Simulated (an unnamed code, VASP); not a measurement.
# Cross-check of MoS2 between VASP and the unnamed code

Wanted: the spread between two codes on one cell, functional and k mesh. The structure shown is the start of the unnamed-code relaxation below; VASP solves that cell, so the two are compared at the walk's first step.

Method: plane waves, with VASP 6.6.1 beside it; PBEsol, in the unnamed code.

### Step 1. Starting point

The cell holds 3 atoms: 1 Mo and 2 S. Cell: a = 3.046 Å, b = 3.046 Å, c = 30.000 Å, α = 90.0°, β = 90.0°, γ = 120.0°. Vacuum lies along c.

### Step 2. The unnamed code: relaxation, PBEsol

The unnamed code runs on its PAW soft_1 files.

The two programs are compared at the cell with which this relaxation starts, whose forces are those of its first step.

Contents of input.yaml:

```yaml
crystal:
  lattice:
    - [3.0463820622, 0.0, 0.0]
    - [-1.5231910311, 2.6382442555, 0.0]
    - [0.0, 0.0, 30.0]
  atoms:
    - { symbol: Mo, position: [0.3333333333, 0.6666666667, 0.3333333333] }
    - { symbol: S, position: [0.6666666667, 0.3333333333, 0.3860305619] }
    - { symbol: S, position: [0.6666666667, 0.3333333333, 0.2806361048] }
  periodic: [true, true, false]
kpoints:
  mp_grid: { grid: [12, 12, 1] }
hamiltonian:
  xc: pbesol
  pseudopotentials: { kind: paw, paw: { folder: soft_1 }, xc_functional: pbe }
scf:
  occupations: { method: fixed }
output:
  forces: true
  stress: true
  eigenvalues: true
relax:
  adjacent_minimum: "off"
  f_tol: 0.001
  max_steps: 60
```

Started as:

```bash
$ dft run input.yaml --threads 4 --pin off --max-ram 16384MiB --backend cpu --events-out ev --progress --plain --runs-dir out
```

Numbers of over 12 decimals in the logs are rounded to 6 here.

The program printed:

```text
Warning: output.stress: scf.convergence.dr2_threshold = 1e-9 eV (the default of a walk held to its f_tol) is looser than the 3e-10 eV advised for a printed stress (1e-10 eV for each atom of the cell: 3). What an SCF threshold leaves in a stress goes as its square root, and in the free energy as the threshold itself, and one threshold admits the most on a small cell: [figures from the program's tests cut] Every solve  [...]
Engine: dft, x86_64-unknown-linux-gnu
Pseudopotentials: kind: paw
Pseudopotential: Mo, paw, valence charge 14, recommended cutoff 420 eV (normal), soft_1/Mo.paw
Pseudopotential: S, paw, valence charge 6, recommended cutoff 420 eV (normal), soft_1/S.paw
Functional definition: PBEsol
  exchange = pbesol_x
  correlation = pbesol_c
Crystal: 3 atoms, lattice volume = 241.113 Å³
Basis set: ecut = 420 eV, 4685 PW (Γ), exchange–correlation on 48×48×432 points (8 copies of the dense FFT grid, shifted against one another)
Bands: 17, of which v1, the nominal top of the filled ones, is band 13 counted from 1 (12 counted from 0)
Symmetry: 12 space group operations
Space group: P-6m2 (ITA 187), of the structure as read, at distance tolerance 6.2e-5 Å
k-points: 19 of 144 (time reversal used)
Non-local potential: Mo, projectors of the file, l = 0: 3, l = 1: 2, l = 2: 2, l = 3: 1
Non-local potential: S, projectors of the file, l = 0: 2, l = 1: 2, l = 2: 1
PAW form: soft (Blöchl's): semilocal exchange-correlation on the pseudo side does not see the compensation charge
PAW frozen core: Mo, regenerated for the run's functional, and the local potential with it (the file was generated under x = pbe(κ = 0.804, μ = 0.219515), c = pbe(β = 0.066725))
PAW frozen core: S, regenerated for the run's functional, and the local potential with it (the file was generated under x = pbe(κ = 0.804, μ = 0.219515), c = pbe(β = 0.066725))
PAW one-centre angular grid: Mo, 590 points (default); XC on 64 Gauss nodes
PAW one-centre angular grid: S, 110 points (default); XC on 64 Gauss nodes
Initial density: superposition of atomic densities (neutral atoms: chi_scale 0, normalization atom)
Initial wavefunctions: pseudopotential atomic-orbital guess
Functional: x = pbesol(κ = 0.804, μ = 0.123457), c = pbesol(β = 0.046)
SCF iter   1: F=—  HF=-6671.377649 eV  |F-HF|=—  |Δ(HF+E_count)|=         —  Δρ=3.85e-2  dr2=4.81e0  ethr=3.10e-3  ⟨swp⟩=7.3  Hψ=2365  notcnv=0  defer=30
preconditioner: auto → none  [insulator: Δε(μ)=1.760 eV  Ē_g=9.216 eV  n_scr=16 (ndim 8)  ℏωp=10.1 eV  f_vac=0.758  ε∞_Penn≈2.2]
SCF iter   2: F=—  HF=-6671.715586 eV  |F-HF|=—  |Δ(HF+E_count)|=   3.38e-1  Δρ=4.24e-2  dr2=1.25e1  ethr=3.10e-3  ⟨swp⟩=5.5  Hψ=1269  notcnv=0  defer=32  recentre
SCF iter   3: F=—  HF=-6670.398278 eV  |F-HF|=—  |Δ(HF+E_count)|=    1.32e0  Δρ=2.07e-2  dr2=1.67e0  ethr=3.10e-3  ⟨swp⟩=5.9  Hψ=1157  notcnv=0  defer=29
SCF iter   4: F=—  HF=-6670.090154 eV  |F-HF|=—  |Δ(HF+E_count)|=   3.08e-1  Δρ=5.70e-3  dr2=3.48e-2  ethr=3.10e-3  ⟨swp⟩=4.2  Hψ=911  notcnv=0  defer=29
SCF iter   5: F=—  HF=-6670.086466 eV  |F-HF|=—  |Δ(HF+E_count)|=   3.69e-3  Δρ=2.16e-3  dr2=2.12e-2  ethr=1.34e-4  ⟨swp⟩=4.4  Hψ=830  notcnv=0  defer=38
SCF iter   6: F=—  HF=-6670.082687 eV  |F-HF|=—  |Δ(HF+E_count)|=   3.78e-3  Δρ=5.01e-4  dr2=6.30e-4  ethr=8.16e-5  ⟨swp⟩=3.4  Hψ=566  notcnv=0  defer=37
SCF iter   7: F=—  HF=-6670.082784 eV  |F-HF|=—  |Δ(HF+E_count)|=   9.74e-5  Δρ=2.06e-4  dr2=7.35e-5  ethr=2.42e-6  ⟨swp⟩=3.2  Hψ=807  notcnv=0  defer=38
SCF iter   8: F=—  HF=-6670.082849 eV  |F-HF|=—  |Δ(HF+E_count)|=   6.52e-5  Δρ=6.18e-5  dr2=5.33e-6  ethr=2.83e-7  ⟨swp⟩=3.8  Hψ=794  notcnv=0  defer=38
SCF iter   9: F=—  HF=-6670.082847 eV  |F-HF|=—  |Δ(HF+E_count)|=   2.05e-6  Δρ=9.44e-6  dr2=1.75e-7  ethr=2.05e-8  ⟨swp⟩=3.0  Hψ=663  notcnv=0  defer=38
SCF iter  10: F=-6670.082847 eV  HF=-6670.082847 eV  |F-HF|=2.40e-9  |Δ(HF+E_count)|=   9.57e-8  Δρ=2.24e-6  dr2=5.44e-9  ethr=3.85e-10  ⟨swp⟩=17.5  Hψ=3286  notcnv=0
SCF 1 converged in 10 iterations: F = -6670.082847 eV  dr2 = 5.44e-9
  greatest PAW one-centre occupation: 0.999 electrons in one spin orbital (limit 2), on the Mo atom at site 0 (counted from 0), in its partial waves of l = 0
relax step   1: F+E_penalty+E_count = -6670.08284705 eV  Δ(F+E_penalty+E_count) = +0.000e0 eV  max|allowed force component| = 2.375e-1 eV/Å  Δτ_max = 0.0000 Å  (10 SCF iters, dr2 threshold 1.00e-7 eV, accepted)
[...]
relax step   2: F+E_penalty+E_count = -6670.08543210 eV  Δ(F+E_penalty+E_count) = -2.585e-3 eV  max|allowed force component| = 6.111e-2 eV/Å  Δτ_max = 0.0148 Å  (5 SCF iters, dr2 threshold 3.52e-6 eV, accepted)
[...]
relax step   3: F+E_penalty+E_count = -6670.08562112 eV  Δ(F+E_penalty+E_count) = -1.890e-4 eV  max|allowed force component| = 1.283e-5 eV/Å  Δτ_max = 0.0031 Å  (5 SCF iters, dr2 threshold 2.33e-7 eV, accepted)
[...]
relax step   4: F+E_penalty+E_count = -6670.08562112 eV  Δ(F+E_penalty+E_count) = -2.504e-9 eV  max|allowed force component| = 1.309e-5 eV/Å  Δτ_max = 0.0000 Å  (4 SCF iters, accepted)
SCF converged after 4 iterations
Free energy (F): -6670.085621 eV
Harris-Foulkes:  -6670.085621 eV  (|F-HF|=7.28e-12)
Internal energy: -6670.085621 eV  (E = F + TS)
E sigma→0 (E₀):  -6670.085621 eV
Fermi energy:    -5.832165 eV
--- Per-component energies (eV) ---
  E_band       = -575.027572
  E_kinetic    = 638.477139
  E_local      = -47837.479002  (includes V_loc(G=0)·N_el)
  E_nonlocal   = 219.321755
  E_hartree    = 23485.937752
  E_xc         = -353.280602
  E_vxc        = -387.059980  (∫ρ·V_xc dr)
  E_paw        = -4338.868757  (= ΣΔE_a)
  E_vpaw       = -180.163757  (= ΣTr[D̂ρ^β])
  E_aug_tail   = 0.000042  (compensation charges beyond the density's cutoff)
  E_ewald      = 21515.472854
  E_core_change = 0.333199  (= ΣΔE_core)
  E_smearing   = -0.000000  (= −TS)
  E_closure    = -0.000000  (closes the sum)
  Σ components = -6670.085621   (vs F -6670.085621, Δ=0.00e0)
--- Forces (eV/Å), atoms counted from 1 ---
  atom   1  Mo    -0.00000000    -0.00000000    -0.00000000
  atom   2  S      0.00000000     0.00000000    -0.00001309
  atom   3  S      0.00000000     0.00000000     0.00001309
  max |Σ_I F_I| component: 5.09e-17 eV/Å
--- 2D stress c σ (N/m, compression-positive) ---
        5.887090       0.000000       0.000000
       -0.000000       5.887090       0.000000
        0.000000       0.000000       0.000000
  P = ½ c Tr σ = 5.8871 N/m
--- Band table (eV; the first three rows and the last of 19) ---
  k-point 0: bands = [... 9 lower, -8.0756, -7.0505, -7.0505, -6.3389, -2.7047, -2.7047, -2.5157, -2.5157]
  k-point 1: bands = [... 9 lower, -8.1471, -7.2453, -6.9213, -6.3464, -2.9034, -2.8762, -2.6548, -2.5085]
  k-point 2: bands = [... 9 lower, -7.7877, -7.6972, -6.9790, -6.4689, -3.5584, -2.9773, -2.9647, -2.0796]
  k-point 18: bands = [... 9 lower, -9.4254, -9.0379, -8.2807, -5.8322, -3.6304, -3.0390, -2.0039, -0.3182]
--- Relaxed structure (4 steps of the walk, 4 accepted, 0 SCFs on fresh bases) ---
  F+E_penalty+E_count = -6670.08562112 eV   max|allowed force component| = 1.309e-5 eV/Å
  cell:  # Å, volume = 241.1130 Å³
    - [3.046382, 0.0, 0.0]
    - [-1.523191, 2.638244, 0.0]
    - [0.0, 0.0, 30.0]
  atoms:
    - { symbol: Mo, position: [0.333333, 0.666667, 0.333333] }
    - { symbol: S, position: [0.666667, 0.333333, 0.386422] }
    - { symbol: S, position: [0.666667, 0.333333, 0.280245] }
```

The job ended after 6.6 s (4 threads of Intel Xeon Platinum 8488C (Sapphire Rapids), shared host; peak memory 0.58 GiB).

### Step 3. VASP: single point, PBEsol, start cell, pair 1

The same cell, functional and mesh now go to VASP, with its own data sets.

Lines of VASP's logs that name or quote its potential files are left out.

Contents of INCAR:

```
SYSTEM = MoS2
PREC = Accurate
ENCUT = 400
EDIFF = 1E-06
NELM = 120
ISMEAR = 0
SIGMA = 0.01
LREAL = .FALSE.
ALGO = Normal
GGA = PS
NBANDS = 19
LASPH = .TRUE.
LORBIT = 11
LWAVE = .FALSE.
LCHARG = .FALSE.
ISIF = 2
LDIPOL = .TRUE.
IDIPOL = 3
DIPOL = 0.5 0.5 0.333
LVHAR = .TRUE.
GGA_COMPAT = .FALSE.
EFERMI = MIDGAP
NELMDL = -8
KPAR = 2
```

Contents of POSCAR:

```
MoS2
1.0
    3.0463820622      0.0000000000      0.0000000000
   -1.5231910311      2.6382442555      0.0000000000
    0.0000000000      0.0000000000     30.0000000000
Mo S
1 2
Direct
    0.3333334274      0.6666668548      0.3333333333
    0.6666667607      0.3333335215      0.3860305666
    0.6666667607      0.3333335215      0.2806360999
```

Contents of KPOINTS:

```
Automatic mesh
0
Gamma
12 12 1
0 0 0
```

PAW data sets: Mo_sv and S (PBE family, release 64).

Started as:

```bash
$ mpirun -np 2 vasp_std
```

The program printed:

```text
[banner, memory and clock lines left out]
running    2 mpi-ranks, on    1 nodes
 distrk:  each k-point on    1 cores,    2 groups
 distr:  one band on    1 cores,    1 groups

 POSCAR found type information on POSCAR MoS
 POSCAR found :  2 types and       3 ions
|                                                                             |
|               ----> ADVICE to this user running VASP <----                  |
|                                                                             |
|     You enforced a specific xc type in the INCAR file but a different       |
|     [... a line on the potential file left out ...]
|     I HOPE YOU KNOW WHAT YOU ARE DOING!                                     |
|                                                                             |

 LDA part: xc-table for (Slater+PW92), standard interpolation
 POSCAR, INCAR and KPOINTS ok, starting setup
 FFT: planning ... GRIDC
 FFT: planning ... GRID_SOFT
 FFT: planning ... GRID
 WAVECAR not read
 entering main loop
       N       E                     dE             d eps       ncg     rms          rms(c)
DAV:   1     0.135417014257E+03    0.13542E+03   -0.12094E+04  1026   0.853E+02
DAV:   2    -0.136806535330E+02   -0.14910E+03   -0.14521E+03  1026   0.202E+02
DAV:   3    -0.245453396330E+02   -0.10865E+02   -0.10816E+02   979   0.526E+01
DAV:   4    -0.246760957301E+02   -0.13076E+00   -0.13048E+00   941   0.648E+00
DAV:   5    -0.246788851765E+02   -0.27894E-02   -0.27890E-02   972   0.900E-01
DAV:   6    -0.246789736110E+02   -0.88434E-04   -0.88433E-04   956   0.144E-01
DAV:   7    -0.246789776214E+02   -0.40105E-05   -0.40104E-05  1006   0.266E-02
DAV:   8    -0.246789778333E+02   -0.21193E-06   -0.21196E-06   905   0.559E-03    0.286E+01
DAV:   9    -0.236532117003E+02    0.10258E+01   -0.78903E+00   778   0.184E+01    0.964E+00
DAV:  10    -0.235356418770E+02    0.11757E+00   -0.42618E+00   779   0.119E+01    0.645E+00
DAV:  11    -0.233345374244E+02    0.20110E+00   -0.11203E+00   791   0.658E+00    0.174E+00
DAV:  12    -0.233345000010E+02    0.37423E-04   -0.41239E-02   852   0.123E+00    0.103E+00
DAV:  13    -0.233296824488E+02    0.48176E-02   -0.22795E-02   824   0.101E+00    0.109E-01
DAV:  14    -0.233294438638E+02    0.23858E-03   -0.94716E-04   838   0.215E-01    0.680E-02
[...]
DAV:  20    -0.233301106137E+02   -0.74510E-04   -0.44168E-06   788   0.749E-03    0.368E-03
DAV:  21    -0.233301253680E+02   -0.14754E-04   -0.50005E-07   720   0.247E-03    0.142E-03
DAV:  22    -0.233301520960E+02   -0.26728E-04   -0.12909E-06   689   0.299E-03    0.102E-03
DAV:  23    -0.233301598647E+02   -0.77688E-05   -0.20138E-07   672   0.133E-03    0.650E-04
DAV:  24    -0.233301658396E+02   -0.59749E-05   -0.19712E-07   669   0.121E-03    0.561E-04
DAV:  25    -0.233301676549E+02   -0.18153E-05   -0.22050E-08   563   0.548E-04    0.291E-04
DAV:  26    -0.233301686720E+02   -0.10171E-05   -0.15862E-08   533   0.449E-04    0.258E-04
DAV:  27    -0.233301688118E+02   -0.13980E-06   -0.81949E-10   505   0.164E-04
   1 F= -.23330169E+02 E0= -.23330169E+02  d E =0.000000E+00
```

OUTCAR, selected parts (step 3):

```text
ion  position               nearest neighbor table
   1  0.333  0.667  0.333-   2 2.36   2 2.36   2 2.36   3 2.36   3 2.36   3 2.36
   2  0.667  0.333  0.386-   1 2.36   1 2.36   1 2.36
   3  0.667  0.333  0.281-   1 2.36   1 2.36   1 2.36

  LATTYP: Found a hexagonal cell.
 ALAT       =     3.0463820622
 C/A-ratio  =     9.8477470611

 Subroutine GETGRP returns: Found 12 space group operations
 (whereof  6 operations were pure point group operations)

The static configuration has the point symmetry C_3v.
 The point group associated with its full space group is D_3h.

 Found     19 irreducible k-points:

   k-points           NKPTS =     19   k-points in BZ     NKDIM =     19   number of bands    NBANDS=     19

   dimension x,y,z NGX =    20 NGY =   20 NGZ =  196
   dimension x,y,z NGXF=    40 NGYF=   40 NGZF=  392

   ENCUT  =  400.0 eV  29.40 Ry    5.42 a.u.   4.97  4.97 48.92*2*pi/ulx,y,z

   NELECT =      26.0000    total number of electrons

 k-points in reciprocal lattice and weights: Automatic mesh
   0.00000000  0.00000000  0.00000000       0.007
   0.08333333  0.00000000  0.00000000       0.042
   0.16666667  0.00000000  0.00000000       0.042
   0.25000000 -0.00000000  0.00000000       0.042
   0.33333333  0.00000000  0.00000000       0.042
   0.41666667  0.00000000  0.00000000       0.042
   0.50000000 -0.00000000  0.00000000       0.021
   0.08333333  0.08333333  0.00000000       0.042
   0.16666667  0.08333333  0.00000000       0.083
[...]
0.33333333  0.25000000  0.00000000       0.083
   0.33333333  0.33333333  0.00000000       0.014

 dipolmoment           0.000000      0.000000      0.000002 electrons x Angstroem

 average (electrostatic) potential at core
       1 -84.1512       2 -94.3314       3 -94.3314

 E-fermi :  -2.1188

 k-point     1 :       0.0000    0.0000    0.0000
  band No.  band energies     occupation
    ...
      9      -5.5321      2.00000
     10      -5.2430      2.00000
     11      -4.2943      2.00000
     12      -4.2943      2.00000
     13      -3.4911      2.00000
     14       0.1137      0.00000
     15       0.1137      0.00000
     16       0.3304      0.00000
     17       0.3304      0.00000
     18       2.4046      0.00000
    ...

 k-point     2 :       0.0833    0.0000    0.0000
  band No.  band energies     occupation
    ...
      9      -5.5994      2.00000
     10      -5.4018      2.00000
     11      -4.4897      2.00000
     12      -4.1396      2.00000
     13      -3.5024      2.00000
     14      -0.0556      0.00000
     15      -0.0532      0.00000
     16       0.1897      0.00000
     17       0.3144      0.00000
     18       2.5769      0.00000
    ...

 k-point     3 :       0.1667    0.0000    0.0000
  band No.  band energies     occupation
    ...
      9      -6.2556      2.00000
     10      -5.0404      2.00000
     11      -4.9427      2.00000
     12      -4.1738      2.00000
     13      -3.6370      2.00000
     14      -0.7054      0.00000
     15      -0.1430      0.00000
     16      -0.1247      0.00000
     17       0.7553      0.00000
     18       3.0172      0.00000
    ...

  Total        3.1447216      3.1447216      0.6371652      0.0000000     -0.0000000     -0.0000000
  in kB       20.8964328     20.8964328      4.2339134      0.0000000     -0.0000000     -0.0000000
  external PRESSURE =      15.3422597 kB  Pullay stress =       0.0000000 kB

  energy-cutoff  :      400.00
  volume of cell :      241.11
      direct lattice vectors                 reciprocal lattice vectors
     3.046382062  0.000000000  0.000000000     0.328258235  0.189519981  0.000000000
    -1.523191031  2.638244256  0.000000000     0.000000000  0.379039961  0.000000000
     0.000000000  0.000000000 30.000000000     0.000000000  0.000000000  0.033333333

 POSITION                                       TOTAL-FORCE (eV/Angst)
 -----------------------------------------------------------------------------------
      0.00000      1.75883     10.00000        -0.000000      0.000000     -0.000000
      1.52319      0.87942     11.58092         0.000000      0.000000      0.237896
      1.52319      0.87942      8.41908         0.000000      0.000000     -0.237896
 -----------------------------------------------------------------------------------
    total drift:                               -0.000000     -0.001309     -0.000068

  FREE ENERGIE OF THE ION-ELECTRON SYSTEM (eV)
  ---------------------------------------------------
  free  energy   TOTEN  =       -23.3301688118 eV

  energy  without entropy=      -23.3301688118  energy(sigma->0) =      -23.33016881

 vacuum level on the upper side and lower side of the slab         2.791         2.791

 total charge
# of ion       s       p       d       tot
------------------------------------------
    1        2.313   6.257   4.076  12.646
    2        1.359   2.344   0.000   3.704
    3        1.359   2.344   0.000   3.704
--------------------------------------------------
tot          5.032  10.945   4.076  20.053

[... 3 further parts left out ...]
```

This run has no spin polarisation, so a moment on Mo, if there is one, isn't seen.

### Step 4. Comparison

Known differences besides the potentials themselves: fixed occupations in the unnamed code, narrow Gaussian smearing in VASP; the unnamed code cuts the interaction across the vacuum, VASP repeats the sheet with a dipole correction (LDIPOL); the cutoff is 420 eV in the unnamed code and 400 eV in VASP; the unnamed code makes its cores anew for this functional, VASP keeps those of its PBE data sets. Total energies have different zeros and are not compared.

Forces (eV/Å; atoms numbered as in POSCAR):

```
atom       unnamed x, y, z          VASP x, y, z
 Mo1   0.000, 0.000, 0.000   0.000, 0.000, 0.000
  S2   0.000, 0.000, 0.237   0.000, 0.000, 0.238
  S3  0.000, 0.000, -0.237  0.000, 0.000, -0.238
```

The forces differ by 0.2 meV/Å r.m.s., which is 0.2 % of the r.m.s. force of 0.112 eV/Å (both taken over all components). Where the cell holds vacuum, a pressure given here is an average over it and none of the material.

### Step 5. The unnamed code: relaxation, PBEsol

The two programs are compared at the cell with which this relaxation starts, whose forces are those of its first step.

The structure compared here is the start of the unnamed-code relaxation; VASP solves that cell, so the two are compared at the walk's first step.

input.yaml, the sections that differ from step 2:

```yaml
crystal:
  lattice:
    - [3.0777880629, 0.0, 0.0]
    - [-1.5388940315, 2.6654426499, 0.0]
    - [0.0, 0.0, 30.0]
  atoms:
    - { symbol: Mo, position: [0.3333333333, 0.6666666667, 0.3333333333] }
    - { symbol: S, position: [0.6666666667, 0.3333333333, 0.3856499559] }
    - { symbol: S, position: [0.6666666667, 0.3333333333, 0.2810167108] }
  periodic: [true, true, false]
# kpoints, hamiltonian, scf, output, relax: as in step 2
```

Started as:

```bash
$ dft run input.yaml --threads 4 --pin off --max-ram 16384MiB --backend cpu --events-out ev --progress --plain --runs-dir out
```

The program printed:

```text
[...]
Crystal: 3 atoms, lattice volume = 246.110 Å³
Basis set: ecut = 420 eV, 4805 PW (Γ), exchange–correlation on 48×48×432 points (8 copies of the dense FFT grid, shifted against one another)
Bands: 17, of which v1, the nominal top of the filled ones, is band 13 counted from 1 (12 counted from 0)
Symmetry: 12 space group operations
[...]
--- Relaxed structure (4 steps of the walk, 4 accepted, 0 SCFs on fresh bases) ---
  F+E_penalty+E_count = -6670.13566027 eV   max|allowed force component| = 2.445e-5 eV/Å
  cell:  # Å, volume = 246.1100 Å³
    - [3.077788, 2.88675026856465e-11, 0.0]
    - [-1.538894, 2.665443, 0.0]
    - [0.0, 0.0, 30.0]
  atoms:
    - { symbol: Mo, position: [0.333333, 0.666667, 0.333333] }
    - { symbol: S, position: [0.666667, 0.333333, 0.386031] }
    - { symbol: S, position: [0.666667, 0.333333, 0.280636] }
[key lines of the parts left out:]
SCF converged after 4 iterations
Free energy (F): -6670.135660 eV
Fermi energy:    -5.874516 eV
P = ½ c Tr σ = 3.7696 N/m
```

Run time: 7 s. Hardware: 4 threads of Intel Xeon Platinum 8488C (Sapphire Rapids), shared host; peak memory 0.59 GiB.

(Part 1 of 2 ends here.)

[Lines on the potential files, build, host, timing and source positions are cut from VASP's logs without a mark.]

[Logs are printed without paths, hosts, clocks, repeated set-up lines and the standing remarks that a program may print on its own settings, such as how far it seeks lower states.]

[Hosts, paths, dates, database ids (printed as entryN), source tags and the programs' standing remarks are cut or masked in the printed files.]

[VASP runs that did not converge can be left out without a line of their own.]
